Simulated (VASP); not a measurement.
Calculation: r2SCAN meta-GGA, VASP's PBE PAW potentials (set 64) (plane waves; VASP 6.6.1).

The input files of a VASP run:

**POSCAR**
```
ZrCl2
1
    1.6845841325     0.9725951169     6.5972555231
   -1.6845841325     0.9725951169     6.5972555231
    0.0000000000    -1.9451902338     6.5972555231
Zr Cl
1 2
Direct
  0.0000744274   0.0000744274   0.0000744274
  0.4186859670   0.4186859670   0.4186859670
  0.2481326057   0.2481326057   0.2481326057
```

**INCAR**
```
ALGO = Normal
EDIFF = 1E-6
EDIFFG = -0.02
ENCUT = 400
IBRION = 2
ISIF = 3
ISMEAR = 0
LASPH = .True.
LCHARG = .False.
LMAXMIX = 4
LMIXTAU = .True.
LREAL = .False.
LWAVE = .False.
METAGGA = R2SCAN
NELM = 100
NSW = 60
PREC = Accurate
SIGMA = 0.05
SYSTEM = ZrCl2
```

**KPOINTS**
```
kpoints
0
G
7 7 7
```

POTCAR, in this order: Zr_sv Cl (PBE.64 set). Program: vasp_std.

Energy and stress use the plane-wave basis of the starting cell.

Problem. Estimate the energy per atom (σ→0), volume per atom.

Solution. 
```
Property                        Result
---------------------  ---------------
energy per atom (σ→0)  -13.561 eV/atom
volume per atom         22.25 Å^3/atom
```

### OSZICAR
```
...
DAV:   5    -0.406799521950E+02   -0.18231E-02   -0.17592E-02  1664   0.116E+00    0.115E-01
DAV:   6    -0.406827090613E+02   -0.27569E-02   -0.25473E-03  1499   0.465E-01    0.449E-02
DAV:   7    -0.406828653563E+02   -0.15629E-03   -0.50108E-04  2395   0.142E-01    0.383E-02
DAV:   8    -0.406829270974E+02   -0.61741E-04   -0.23242E-05  1598   0.452E-02    0.238E-02
DAV:   9    -0.406829843644E+02   -0.57267E-04   -0.42690E-05  1787   0.635E-02    0.469E-03
DAV:  10    -0.406829872911E+02   -0.29267E-05   -0.26042E-06  1358   0.141E-02    0.179E-03
DAV:  11    -0.406829882060E+02   -0.91490E-06   -0.12695E-06   844   0.112E-02
   3 F= -.40682988E+02 E0= -.40682988E+02  d E =-.199646E-01
```

The structure comes from a computed database's ZrCl2 entry (R3m); how it stands against other phases isn't given here. This run relaxes it. Symmetry was kept, so distortions that lower it aren't found. The start is the result of an earlier pass.
